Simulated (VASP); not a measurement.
A convergence study with VASP on Ru (hcp): one setting is varied, all else stays as given below, so the limit is that of these other settings. The cell's lengths are 1 % over those of the tabulated start and one atom is moved, so it is off equilibrium.

```xyz
2
Lattice="1.3685 -2.3704 0.0000 1.3685 2.3704 0.0000 0.0000 0.0000 4.3228" Properties=species:S:1:pos:R:3 pbc="T T T"
Ru     1.3685     0.7901     1.0807
Ru     1.4291    -0.7901     3.2421
```

All values below come from PBE GGA, VASP's PBE PAW potentials (set 64) (plane waves; VASP 6.6.1). The tightest run used: 1000 eV cut-off, 17×17×10 Γ-centred mesh, first-order Methfessel-Paxton smearing of 0.10 eV, potentials Ru_pv.

Q: The settings run are ENCUT = 150; ENCUT = 200; ENCUT = 250; ENCUT = 300; ENCUT = 350; ENCUT = 400; ENCUT = 450; ENCUT = 500; ENCUT = 550; ENCUT = 600; ENCUT = 650; ENCUT = 700; ENCUT = 750; ENCUT = 800; ENCUT = 850; ENCUT = 1000. From which on does the stress (every component) stay within 0.5 GPa of the tightest run?

A: From ENCUT = 450 on: it is off by 0.22 there and by no more than 0.5 in any finer run, while ENCUT = 400 is off by 1.01.
| setting | E (eV/atom) | pressure (GPa) | largest force (eV/Å) | plane waves | difference judged (GPa) |
|---|---|---|---|---|---|
| ENCUT = 150 | -4.9828 | -677.43 | 0.562 | 124 | 674.40 |
| ENCUT = 200 | -8.8508 | -102.84 | 0.328 | 190 | 97.87 |
| ENCUT = 250 | -9.2154 | -11.42 | 0.362 | 265 | 6.07 |
| ENCUT = 300 | -9.2271 | -6.21 | 0.362 | 343 | 0.87 |
| ENCUT = 350 | -9.2183 | -7.25 | 0.362 | 430 | 1.90 |
| ENCUT = 400 | -9.2196 | -6.35 | 0.362 | 537 | 1.01 |
| ENCUT = 450 | -9.2205 | -5.58 | 0.362 | 638 | 0.22 |
| ENCUT = 500 | -9.2206 | -5.44 | 0.362 | 732 | 0.08 |
| ENCUT = 550 | -9.2205 | -5.51 | 0.362 | 834 | 0.15 |
| ENCUT = 600 | -9.2208 | -5.51 | 0.362 | 965 | 0.15 |
| ENCUT = 650 | -9.2208 | -5.45 | 0.362 | 1086 | 0.08 |
| ENCUT = 700 | -9.2209 | -5.39 | 0.362 | 1194 | 0.03 |
| ENCUT = 750 | -9.2209 | -5.37 | 0.362 | 1325 | 0.00 |
| ENCUT = 800 | -9.2209 | -5.36 | 0.362 | 1460 | 0.00 |
| ENCUT = 850 | -9.2209 | -5.37 | 0.362 | 1640 | 0.00 |
| ENCUT = 1000 | -9.2205 | -5.37 | 0.362 | 2032 | 0.00 |

Left out are rungs that failed or repeat a setting and relaxations that didn't move; long series are thinned to 24 rows.

The compound is Ru in the hcp structure. The cell was not relaxed at this level, it is distorted from the ideal structure.
